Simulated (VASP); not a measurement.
VASP ran on this input.

**POSCAR**
```
CaI2
4.528970
  1.0000000000   0.0000000000   0.0000000000
 -0.5000000000   0.8660253877   0.0000000000
  0.0000000000   0.0000000000   1.5919359148
Ca I
1 2
direct
  0.0000000000   0.0000000000   0.0000000000
  0.3333330000   0.6666670000   0.2443000000
  0.6666670000   0.3333330000   0.7557000000
```

### KPOINTS
```
Automatic
0
gamma
  5 5 3
0 0 0
```

### INCAR
```
ALGO  =  Normal
EDIFF  =  1E-6
ENCUT  =  300
GGA  =  PS
GGA_COMPAT  =  .FALSE.
ISIF  =  2
ISMEAR  =  0
LASPH  =  .TRUE.
LCHARG  =  .FALSE.
LMAXMIX  =  4
LNONCOLLINEAR  =  .TRUE.
LORBIT  =  11
LREAL  =  .FALSE.
LSORBIT  =  .TRUE.
LWAVE  =  .FALSE.
MAGMOM  =  9*0.0
NELM  =  100
PREC  =  Accurate
SIGMA  =  0.01
SYSTEM  =  CaI2
```

POTCAR, in this order: Ca_sv I (PBE.64 set). Program: vasp_ncl.

Problem. Write an equivalent input for Quantum ESPRESSO's pw.x.

Solution. One equivalent input (not run):
```
&CONTROL
  calculation = 'scf'
  pseudo_dir = './pseudo'
  outdir = './out'
  tprnfor = .true.
  tstress = .true.
/
&SYSTEM
  ibrav = 0
  nat = 3
  ntyp = 2
  ecutwfc = 70
  occupations = 'smearing'
  smearing = 'gaussian'
  degauss = 0.000735
  input_dft = 'pbesol'
  noncolin = .true.
  lspinorb = .true.
/
&ELECTRONS
  conv_thr = 7.3e-08
  electron_maxstep = 100
/
ATOMIC_SPECIES
  Ca 40.078 Ca.upf
  I 126.904 I.upf
CELL_PARAMETERS angstrom
     4.5289700    0.0000000    0.0000000
    -2.2644850    3.9222030    0.0000000
     0.0000000    0.0000000    7.2098300
ATOMIC_POSITIONS crystal
  Ca   0.0000000  0.0000000  0.0000000
  I    0.3333330  0.6666670  0.2443000
  I    0.6666670  0.3333330  0.7557000
K_POINTS automatic
  5 5 3 0 0 0
```
What does not carry over: the potentials are each code's own (VASP's PAW set, PseudoDojo norm-conserving files, fully relativistic, in pw.x), so ENCUT and ecutwfc are chosen apart and not converted; conv_thr bounds pw.x's estimated SCF error, while EDIFF bounds the energy change between steps.

The structure comes from a computed database's CaI2 entry (P-3m1); how it stands against other phases isn't given here. The cell was not relaxed at this level. The run is one of a series of settings (GGA_COMPAT = .FALSE., LNONCOLLINEAR = .TRUE., LSORBIT = .TRUE., MAGMOM = 0.0 0.0 0.0 0.0 0.0 0.0 0.0 0.0 0.0, program vasp_ncl against the base run), some of them coarse on purpose.
